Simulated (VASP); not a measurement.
OSZICAR of a VASP run on MoSe₂ (2H layered):

File OSZICAR:
```
       N       E                     dE             d eps       ncg     rms          rms(c)
DAV:   1     0.397004188876E+03    0.39700E+03   -0.25313E+04  1712   0.128E+03
DAV:   2    -0.227937263448E+02   -0.41980E+03   -0.40997E+03  1833   0.365E+02
DAV:   3    -0.467453920536E+02   -0.23952E+02   -0.23784E+02  1868   0.735E+01
DAV:   4    -0.472658356604E+02   -0.52044E+00   -0.51910E+00  1779   0.102E+01
DAV:   5    -0.472793215764E+02   -0.13486E-01   -0.13482E-01  1949   0.135E+00    0.276E+01
DAV:   6    -0.459396130594E+02    0.13397E+01   -0.14531E+01  1759   0.212E+01    0.760E+00
DAV:   7    -0.456056020515E+02    0.33401E+00   -0.89658E+00  1683   0.146E+01    0.725E+00
DAV:   8    -0.452678862065E+02    0.33772E+00   -0.14466E+00  1839   0.651E+00    0.173E+00
DAV:   9    -0.452703897784E+02   -0.25036E-02   -0.12875E-01  1917   0.166E+00    0.828E-01
DAV:  10    -0.452654502784E+02    0.49395E-02   -0.26733E-02  1881   0.977E-01    0.110E-01
DAV:  11    -0.452655283168E+02   -0.78038E-04   -0.92288E-04  1923   0.168E-01    0.407E-02
DAV:  12    -0.452655213118E+02    0.70050E-05   -0.47655E-05  1793   0.381E-02    0.242E-02
DAV:  13    -0.452655188725E+02    0.24393E-05   -0.44412E-05  1925   0.369E-02    0.135E-02
DAV:  14    -0.452655180991E+02    0.77344E-06   -0.61023E-06  1915   0.146E-02    0.105E-03
DAV:  15    -0.452655181144E+02   -0.15306E-07   -0.14689E-07  1258   0.203E-03
   1 F= -.45265518E+02 E0= -.45265518E+02  d E =0.000000E+00
```

Which electronic solver shows in the log?

It is blocked Davidson (ALGO = Normal, or the opening steps of other solvers). The INCAR had ALGO = Normal.

Can the final energy be trusted as converged?

The run converged. It stopped with EDIFF = 1E-7, NELM = 100 (LDA (Ceperley-Alder, Perdew-Zunger), plane waves, VASP's LDA PAW potentials (set 64)).

The compound is MoSe2 in the 2H layered structure. It was relaxed first.
